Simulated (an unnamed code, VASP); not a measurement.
## RuS in two plane-wave programs

Aim: how closely do two programs agree when they are given the same cell, functional and k mesh? The cell is invented: As first built, before any earlier steps moved the atoms (in the runner's words): it takes the ZrS structure with some of its atoms replaced by other elements, volume scaled by an estimate. It may not be a known or stable phase. The cell is taken from a series of VASP runs on this material, whose earlier steps may have relaxed, scaled or displaced it; both programs get it as it stands.

Main program and level: unnamed code; plane waves, with VASP 6.6.1 beside it; band structure at r2SCAN.

## Step 1: The starting structure

It takes space group Fm-3m (No. 225, cubic). The conventional cell has a = 4.902 Å, b = 4.902 Å, c = 4.902 Å, α = 90.00°, β = 90.00°, γ = 90.00°. Ru has 6 S at 2.45 Å nearest. Nearest to S lie 6 Ru at 2.45 Å. As first built, before any earlier steps moved the atoms (in the runner's words): sites of the ZrS structure (space group 225) filled with other elements, volume scaled by an estimate. Farther neighbours and most contacts between anions are not listed.

As a file:

```cif
data_structure
_symmetry_space_group_name_H-M 'Fm-3m'
_symmetry_Int_Tables_number 225
_cell_length_a 4.9017
_cell_length_b 4.9017
_cell_length_c 4.9017
_cell_angle_alpha 90.000
_cell_angle_beta 90.000
_cell_angle_gamma 90.000
_cell_volume 117.77
loop_
_atom_site_label
_atom_site_type_symbol
_atom_site_symmetry_multiplicity
_atom_site_Wyckoff_symbol
_atom_site_fract_x
_atom_site_fract_y
_atom_site_fract_z
_atom_site_occupancy
Ru1 Ru 4 a 0.00000 0.00000 0.00000 1
S1 S 4 b 0.50000 0.00000 0.00000 1
```

## Step 2: VASP: band structure, r2SCAN

A single point gives forces, pressure and levels at one fixed geometry, so differences don't come from the geometry; what else differs is listed under the comparison.

Lines of VASP's logs that name or quote its potential files are left out.

Contents of INCAR:

```
SYSTEM = RuS
PREC = Accurate
ENCUT = 400
EDIFF = 1E-06
NELM = 100
ISMEAR = -1
SIGMA = 0.05
LREAL = .FALSE.
ALGO = Normal
METAGGA = R2SCAN
LASPH = .TRUE.
NBANDS = 22
LORBIT = 11
LWAVE = .FALSE.
LCHARG = .FALSE.
```

Contents of POSCAR:

```
RuS
1.0
    0.0000000000      2.4508609976      2.4508609976
    2.4508609976      0.0000000000      2.4508609976
    2.4508609976      2.4508609976      0.0000000000
Ru S
1 1
Direct
    0.0000000000      0.0000000000      0.0000000000
    0.5000000000      0.5000000000      0.5000000000
```

Contents of KPOINTS:

```
Automatic mesh
0
Gamma
7 7 7
0 0 0
```

Contents of KPOINTS_OPT:

```
Line mode
16
Line-mode
Reciprocal
  0.00000000   0.00000000   0.00000000 GAMMA
  0.50000000   0.00000000   0.50000000 X

  0.50000000   0.00000000   0.50000000 X
  0.50000000   0.25000000   0.75000000 W

  0.50000000   0.25000000   0.75000000 W
  0.37500000   0.37500000   0.75000000 K

  0.37500000   0.37500000   0.75000000 K
  0.00000000   0.00000000   0.00000000 GAMMA

  0.00000000   0.00000000   0.00000000 GAMMA
  0.50000000   0.50000000   0.50000000 L

  0.50000000   0.50000000   0.50000000 L
  0.62500000   0.25000000   0.62500000 U

  0.62500000   0.25000000   0.62500000 U
  0.50000000   0.25000000   0.75000000 W

  0.50000000   0.25000000   0.75000000 W
  0.50000000   0.50000000   0.50000000 L

  0.50000000   0.50000000   0.50000000 L
  0.37500000   0.37500000   0.75000000 K

  0.62500000   0.25000000   0.62500000 U
  0.50000000   0.00000000   0.50000000 X
```

The projector-augmented-wave data sets are Ru_pv and S (PBE family, release 64).

The run is started by

```bash
mpirun -np 1 vasp_std
```

Numbers of over 12 decimals in the logs are rounded to 6 here.

The log of the run:

```text
[banner, memory and clock lines left out]
running    1 mpi-ranks, on    1 nodes
 distrk:  each k-point on    1 cores,    1 groups
 distr:  one band on    1 cores,    1 groups

 POSCAR found type information on POSCAR RuS
 POSCAR found :  2 types and       2 ions
|                                                                             |
|               ----> ADVICE to this user running VASP <----                  |
|                                                                             |
|     You enforced a specific xc type in the INCAR file but a different       |
|     [... a line on the potential file left out ...]
|     I HOPE YOU KNOW WHAT YOU ARE DOING!                                     |
|                                                                             |

 LDA part: xc-table for (None), standard interpolation
 POSCAR, INCAR and KPOINTS ok, starting setup
 FFT: planning ... GRIDC
 FFT: planning ... GRID_SOFT
 FFT: planning ... GRID
 WAVECAR not read
 entering main loop
       N       E                     dE             d eps       ncg     rms          rms(c)
DAV:   1     0.117779812513E+03    0.11778E+03   -0.95255E+03   880   0.756E+02
DAV:   2    -0.350297975761E+02   -0.15281E+03   -0.14722E+03  1000   0.252E+02
DAV:   3    -0.390129130884E+02   -0.39831E+01   -0.39359E+01  1036   0.416E+01
DAV:   4    -0.390310417846E+02   -0.18129E-01   -0.18127E-01   998   0.317E+00
DAV:   5    -0.390311546965E+02   -0.11291E-03   -0.11291E-03  1076   0.243E-01    0.169E+01
DAV:   6    -0.330979281893E+02    0.59332E+01   -0.46558E+00   928   0.184E+01    0.780E+00
DAV:   7    -0.329490429593E+02    0.14889E+00   -0.31372E-01   982   0.572E+00    0.549E+00
DAV:   8    -0.329751337401E+02   -0.26091E-01   -0.28013E-02   994   0.126E+00    0.950E-01
DAV:   9    -0.329751604125E+02   -0.26672E-04   -0.42879E-03  1024   0.554E-01    0.236E-01
DAV:  10    -0.329755433412E+02   -0.38293E-03   -0.66296E-04   982   0.186E-01    0.755E-02
DAV:  11    -0.329755398379E+02    0.35034E-05   -0.40315E-05  1030   0.599E-02    0.259E-02
DAV:  12    -0.329755415131E+02   -0.16752E-05   -0.14970E-05  1006   0.317E-02    0.246E-02
DAV:  13    -0.329755416216E+02   -0.10847E-06   -0.25477E-07   608   0.404E-03
   1 F= -.32975542E+02 E0= -.32954650E+02  d E =-.417834E-01
 Start KPOINTS_OPT (optional k-point list driver)
k-point batch [1-20\160]
       N       E                     dE             ncg
DAV:   1     0.635811522954E+03   -0.80389E+04      888
DAV:   2    -0.246210820256E+04   -0.30979E+04     1042
DAV:   3    -0.253438324353E+04   -0.72275E+02      996
DAV:   4    -0.253470143758E+04   -0.31819E+00     1012
DAV:   5    -0.253470378248E+04   -0.23449E-02     1042
DAV:   6    -0.253470380762E+04   -0.25140E-04     1056
DAV:   7    -0.253470380790E+04   -0.28218E-06      852
[...]
k-point batch [141-160\160]
       N       E                     dE             ncg
DAV:   1     0.582724098805E+03   -0.14403E+05      904
DAV:   2    -0.248525471573E+04   -0.30680E+04     1006
DAV:   3    -0.256094237284E+04   -0.75688E+02     1066
DAV:   4    -0.256129874516E+04   -0.35637E+00      952
DAV:   5    -0.256130146605E+04   -0.27209E-02     1146
DAV:   6    -0.256130149517E+04   -0.29123E-04     1000
DAV:   7    -0.256130149550E+04   -0.32649E-06      968
```

From OUTCAR (step 2):

```text
ion  position               nearest neighbor table
   1  0.000  0.000  0.000-   2 2.45   2 2.45   2 2.45   2 2.45   2 2.45   2 2.45
   2  0.500  0.500  0.500-   1 2.45   1 2.45   1 2.45   1 2.45   1 2.45   1 2.45

  LATTYP: Found a face centered cubic cell.
 ALAT       =     4.9017219952

 Subroutine GETGRP returns: Found 48 space group operations
 (whereof 48 operations were pure point group operations)

The static configuration has the point symmetry O_h .

 Found     20 irreducible k-points:

   k-points           NKPTS =     20   k-points in BZ     NKDIM =     20   number of bands    NBANDS=     22

   dimension x,y,z NGX =    24 NGY =   24 NGZ =   24
   dimension x,y,z NGXF=    48 NGYF=   48 NGZF=   48

   ENCUT  =  400.0 eV  29.40 Ry    5.42 a.u.   5.65  5.65  5.65*2*pi/ulx,y,z

   NELECT =      20.0000    total number of electrons

 k-points in reciprocal lattice and weights: Automatic mesh
   0.00000000  0.00000000  0.00000000       0.003
   0.14285714  0.00000000  0.00000000       0.023
   0.28571429  0.00000000  0.00000000       0.023
   0.42857143  0.00000000  0.00000000       0.023
   0.14285714  0.14285714  0.00000000       0.017
   0.28571429  0.14285714  0.00000000       0.070
   0.42857143  0.14285714  0.00000000       0.070
  -0.42857143  0.14285714  0.00000000       0.070
  -0.28571429  0.14285714  0.00000000       0.070
[...]
-0.42857143  0.42857143  0.14285714       0.070
  -0.28571429  0.42857143  0.14285714       0.070

 average (electrostatic) potential at core
       1 -74.0785       2 -85.7017

 E-fermi :  10.1343

 k-point     1 :       0.0000    0.0000    0.0000
  band No.  band energies     occupation
    ...
      8       7.9455      2.00000
      9       7.9455      2.00000
     10       7.9455      2.00000
     11       7.9854      2.00000
     12       7.9854      2.00000
     13      15.2710      0.00000
     14      20.3635      0.00000
     15      21.4823      0.00000
     16      22.8519      0.00000
     17      22.8519      0.00000
    ...

 k-point     2 :       0.1429    0.0000    0.0000
  band No.  band energies     occupation
    ...
      8       7.9648      2.00000
      9       7.9648      2.00000
     10       8.7164      2.00000
     11      10.1188      1.15354
     12      10.1188      1.15346
     13      16.3601      0.00000
     14      20.3623      0.00000
     15      20.4091      0.00000
     16      22.2144      0.00000
     17      22.2144      0.00000
    ...

 k-point     3 :       0.2857    0.0000    0.0000
  band No.  band energies     occupation
    ...
      6       4.9064      2.00000
      7       4.9064      2.00000
      8       8.6535      2.00000
      9       8.6535      2.00000
     10       9.3514      2.00000
     11      12.4110      0.00000
     12      12.4110      0.00000
     13      16.4035      0.00000
     14      20.1100      0.00000
     15      20.1100      0.00000
    ...

  Total       -0.1764104     -0.1764104     -0.1764104      0.0000000     -0.0000000      0.0000000
  in kB       -9.5995000     -9.5995000     -9.5995000      0.0000000     -0.0000000      0.0000000
  external PRESSURE =      -9.5995000 kB  Pullay stress =       0.0000000 kB

  energy-cutoff  :      400.00
  volume of cell :       29.44
      direct lattice vectors                 reciprocal lattice vectors
     0.000000000  2.450860998  2.450860998    -0.204009938  0.204009938  0.204009938
     2.450860998  0.000000000  2.450860998     0.204009938 -0.204009938  0.204009938
     2.450860998  2.450860998  0.000000000     0.204009938  0.204009938 -0.204009938

 POSITION                                       TOTAL-FORCE (eV/Angst)
 -----------------------------------------------------------------------------------
      0.00000      0.00000      0.00000         0.000000      0.000000     -0.000000
      2.45086      2.45086      2.45086        -0.000000     -0.000000      0.000000
 -----------------------------------------------------------------------------------
    total drift:                                0.000000     -0.000000     -0.000000

  FREE ENERGIE OF THE ION-ELECTRON SYSTEM (eV)
  ---------------------------------------------------
  free  energy   TOTEN  =       -32.9755416216 eV

  energy  without entropy=      -32.9337582569  energy(sigma->0) =      -32.95464994

 total charge
# of ion       s       p       d       tot
------------------------------------------
    1        0.255   6.173   6.175  12.603
    2        1.302   2.381   0.000   3.683
--------------------------------------------------
tot          1.558   8.553   6.175  16.286

[... 3 further parts left out ...]
```

This run has no spin polarisation, so a moment on Ru, if there is one, isn't seen. Spin-orbit coupling is off here; it would split degenerate levels.

## Step 3: unnamed code: band structure, r2SCAN

The unnamed code runs on its default PAW (the set named soft_2) files.

The same cell, functional, mesh and smearing now go to the unnamed code, which takes its cutoff from its data sets.

Contents of input.yaml:

```yaml
crystal:
  lattice:
    - [0.0, 2.4508609976, 2.4508609976]
    - [2.4508609976, 0.0, 2.4508609976]
    - [2.4508609976, 2.4508609976, 0.0]
  atoms:
    - { symbol: Ru, position: [0.0, 0.0, 0.0] }
    - { symbol: S, position: [0.5, 0.5, 0.5] }
hamiltonian:
  xc: r2scan
  pseudopotentials: { kind: paw }
kpoints:
  mp_grid: { grid: [7, 7, 7] }
  band_path:
    path:
      - [0.0, 0.0, 0.0]
      - [0.16667, 0.0, 0.16667]
      - [0.33333, 0.0, 0.33333]
      - [0.5, 0.0, 0.5]
      - [0.5, 0.08333, 0.58333]
      - [0.5, 0.18333, 0.68333]
      - [0.5, 0.25, 0.75]
      - [0.45, 0.3, 0.75]
      - [0.40833, 0.34167, 0.75]
      - [0.35, 0.35, 0.7]
      - [0.225, 0.225, 0.45]
      - [0.075, 0.075, 0.15]
      - [0.03333, 0.03333, 0.03333]
      - [0.23333, 0.23333, 0.23333]
      - [0.4, 0.4, 0.4]
      - [0.51667, 0.46667, 0.51667]
      - [0.55833, 0.38333, 0.55833]
      - [0.60833, 0.28333, 0.60833]
      - [0.60833, 0.25, 0.64167]
      - [0.55833, 0.25, 0.69167]
      - [0.51667, 0.25, 0.73333]
      - [0.5, 0.3, 0.7]
      - [0.5, 0.38333, 0.61667]
      - [0.5, 0.48333, 0.51667]
      - [0.475, 0.475, 0.55]
      - [0.425, 0.425, 0.65]
      - [0.38333, 0.38333, 0.73333]
      - [0.59167, 0.18333, 0.59167]
      - [0.55, 0.1, 0.55]
      - [0.5, 0.0, 0.5]
    npoints: 1
scf:
  occupations: { method: fermi_dirac, width: 0.05 }
  n_extra_bands: 7
output:
  forces: true
  stress: true
  eigenvalues: true
  write_density: true
  write_potential: true
  elf: true
  volumetric_format: npy
```

The run is started by

```bash
dft run input.yaml --threads 2 --pin off --max-ram 4608MiB --backend cpu --events-out ev --progress --plain --runs-dir out
```

The log of the run:

```text
scf.n_extra_bands = 7 over 11 filled bands (N_el = 22.0): the run solves 18 bands
Engine: dft, aarch64-unknown-linux-gnu
Pseudopotentials: kind: paw
Pseudopotential: Ru, paw, valence charge 16, recommended cutoff 500 eV (meta_gga), Ru.paw
Pseudopotential: S, paw, valence charge 6, recommended cutoff 500 eV (meta_gga), S.paw
Functional definition: r2SCAN
  parameter k0 = 0.174
  parameter k1 = 0.065
  parameter a1 = 4.9479
  exchange = r2scan_x(k0 = k0, k1 = k1, a1 = a1)
  correlation = r2scan_c
Crystal: 2 atoms, lattice volume = 29.443 Å³
Basis set: ecut = 500 eV, 725 PW (Γ), exchange–correlation on 108×108×108 points (64 copies of the dense FFT grid, shifted against one another)
Bands: 18, of which v1, the nominal top of the filled ones, is band 11 counted from 1 (10 counted from 0)
Symmetry: 48 space group operations
Space group: Fm-3m (ITA 225), of the structure as read, at distance tolerance 3.1e-5 Å
k-points: 20 of 343
Non-local potential: Ru, projectors of the file, l = 0: 3, l = 1: 2, l = 2: 2, l = 3: 1
Non-local potential: S, projectors of the file, l = 0: 2, l = 1: 2, l = 2: 2
PAW form: soft (Blöchl's): semilocal exchange-correlation on the pseudo side does not see the compensation charge
PAW frozen core: Ru, regenerated for the run's functional (the file was generated under x = pbe(κ = 0.804, μ = 0.219515), c = pbe(β = 0.066725))
PAW frozen core: S, regenerated for the run's functional (the file was generated under x = pbe(κ = 0.804, μ = 0.219515), c = pbe(β = 0.066725))
PAW one-centre angular grid: Ru, 590 points (default); XC on 160 Gauss nodes
PAW one-centre angular grid: S, 302 points (default); XC on 160 Gauss nodes
Initial density: superposition of atomic densities (neutral atoms: chi_scale 0, normalization atom), corrected by the library's trained network
Initial wavefunctions: pseudopotential atomic-orbital guess
Functional: x = r2scan, c = r2scan; τ floored in thin density (d = 2e-4 eV/Å³)
SCF iter   1: F=—  HF=-6796.018050 eV  |F-HF|=—  |Δ(HF+E_count)|=         —  Δρ=1.07e-2  dr2=1.13e-2  dr2_τ=5.74e-2  ethr=1.77e-3  ⟨swp⟩=5.3  Hψ=2007  notcnv=0  defer=10
preconditioner: auto → Kerker (q_TF=auto, 2.599 Å⁻¹)  [metal: Δε(μ)=0.047 eV  Ē_g=12.721 eV  σ=0.050 eV  W_gap=0.22  n_scr=14 (ndim 8)  ℏωp=25.6 eV  f_vac=0.000  D(μ)=4.87/eV (n_scr^D=64)]
SCF iter   2: F=—  HF=-6796.069128 eV  |F-HF|=—  |Δ(HF+E_count)|=   5.11e-2  Δρ=7.08e-3  dr2=3.96e-3  dr2_τ=3.92e-4  ethr=5.12e-5  ⟨swp⟩=2.0  Hψ=828  notcnv=0  defer=28
SCF iter   3: F=—  HF=-6796.071083 eV  |F-HF|=—  |Δ(HF+E_count)|=   1.95e-3  Δρ=2.38e-3  dr2=6.76e-4  dr2_τ=7.63e-5  ethr=1.80e-5  ⟨swp⟩=1.4  Hψ=402  notcnv=0  defer=28
SCF iter   4: F=—  HF=-6796.071321 eV  |F-HF|=—  |Δ(HF+E_count)|=   2.38e-4  Δρ=4.00e-4  dr2=4.12e-5  dr2_τ=9.69e-6  ethr=3.07e-6  ⟨swp⟩=2.5  Hψ=537  notcnv=0  defer=28
SCF iter   5: F=—  HF=-6796.071323 eV  |F-HF|=—  |Δ(HF+E_count)|=   2.08e-6  Δρ=1.01e-4  dr2=2.49e-6  dr2_τ=2.06e-7  ethr=1.87e-7  ⟨swp⟩=2.1  Hψ=479  notcnv=0  defer=28
SCF iter   6: F=-6796.071324 eV  HF=-6796.071324 eV  |F-HF|=2.81e-8  |Δ(HF+E_count)|=   7.29e-7  Δρ=2.03e-5  dr2=7.97e-8  dr2_τ=6.79e-9  ethr=4.55e-10  ⟨swp⟩=10.7  Hψ=2415  notcnv=0
SCF 1 converged in 6 iterations: F = -6796.071324 eV  dr2 = 7.97e-8
  greatest PAW one-centre occupation: 0.999 electrons in one spin orbital (limit 2), on the Ru atom at site 0 (counted from 0), in its partial waves of l = 1
NSCF: frozen V_eff on 30 k-points
SCF converged after 6 iterations
Free energy (F): -6796.071324 eV
Harris-Foulkes:  -6796.071324 eV  (|F-HF|=2.81e-8)
Internal energy: -6796.029834 eV  (E = F + TS)
E sigma→0 (E₀):  -6796.050579 eV
Entropy (-TS):   -0.041489 eV (-20.745 meV/atom)
Fermi energy:    15.909601 eV
--- Per-component energies (eV) ---
  E_band       = -130.416224
  E_kinetic    = 626.476078
  E_local      = -1757.114510  (includes V_loc(G=0)·N_el)
  E_nonlocal   = 375.990200
  E_hartree    = 599.404417
  E_xc         = -275.819197
  E_vxc        = -360.331083  (∫ρ·V_xc dr)
  E_paw        = -4090.776614  (= ΣΔE_a)
  E_vpaw       = -236.907760  (= ΣTr[D̂ρ^β])
  E_aug_tail   = 0.000094  (compensation charges beyond the density's cutoff)
  E_vtau       = 22.665995  (kinetic-family band-sum trace: ∫τ·v_τ [+ j·A + Jᵃ·Aᵃ] dr)
  E_ewald      = -2273.769580
  E_core_change = -0.420722  (= ΣΔE_core)
  E_smearing   = -0.041489  (= −TS)
  E_closure    = 0.000000  (closes the sum)
  Σ components = -6796.071324   (vs F -6796.071324, Δ=0.00e0)
--- Forces (eV/Å), atoms counted from 1 ---
  atom   1  Ru    -0.00000000     0.00000000    -0.00000000
  atom   2  S      0.00000000    -0.00000000    -0.00000000
  max |Σ_I F_I| component: 3.78e-30 eV/Å
--- Stress (GPa, compression-positive) ---
       -0.770514       0.000000      -0.000000
        0.000000      -0.770514       0.000000
        0.000000       0.000000      -0.770514
  P = ⅓ Tr σ = -0.7705 GPa (-7.705 kbar)
--- Band table (eV; the first three rows and the last of 20) ---
  k-point 0: bands = [... 7 lower, 13.4308, 13.7342, 13.7342, 13.7342, 13.7743, 13.7743, 21.0772, 27.2449, ... 3 higher]
  k-point 1: bands = [... 7 lower, 11.9478, 13.7433, 13.7433, 14.4972, 15.9020, 15.9020, 22.1643, 26.1163, ... 3 higher]
  k-point 2: bands = [... 7 lower, 10.6987, 14.4299, 14.4299, 15.1300, 18.1892, 18.1892, 22.1717, 25.7878, ... 3 higher]
  k-point 19: bands = [... 7 lower, 10.3725, 14.6344, 15.2186, 15.8255, 16.5703, 16.9994, 23.4101, 25.1246, ... 3 higher]
```

Wall time 3.1 s (2 threads of Arm Neoverse N1, shared host); peak memory 0.36 GiB.

## Step 4: Differences

Known differences besides the potentials themselves: VASP keeps PBE cores, the unnamed code makes them for the functional; the data sets hold 22 valence electrons in the unnamed code (default PAW (the set named soft_2) files) and 20 in VASP; the cutoff is 500 eV in the unnamed code and 400 eV in VASP. Total energies have different zeros and are not compared.

Compared:

| quantity | unnamed code | VASP | difference |
| --- | --- | --- | --- |
| pressure (GPa) | -0.77 | -0.96 | +0.19 |
| pressure without the unnamed code's Pulay correction (GPa) | -0.84 | -0.96 | +0.12 |

Levels from 3 eV below to 2 eV above the Fermi level differ by 6 meV r.m.s. and 14 meV at most; each VASP level is matched to the nearest of the unnamed code, which flatters the figure a little. The unnamed code's pressure holds a Pulay correction of 0.07 GPa; VASP's holds none.

## Step 5: Summary of results

| Property | Result |
| --- | --- |
| r.m.s. difference of levels near the Fermi level (band structure, r2SCAN) | 5.9 meV |

What this shows: The r.m.s. difference of levels near the Fermi level is 5.9 meV (band structure, r2SCAN), within the 80 meV picked in this series as the mark of a large difference. Such differences can come from data sets, numerical settings and the points named under the comparisons, not from the functional's error against experiment.

[Lines on the potential files, build, host, timing and source positions are cut from VASP's logs without a mark.]

[Logs are printed without paths, hosts, clocks, repeated set-up lines and the standing remarks that a program may print on its own settings, such as how far it seeks lower states.]

[Hosts, paths, dates, database ids (printed as entryN), source tags and the programs' standing remarks are cut or masked in the printed files.]
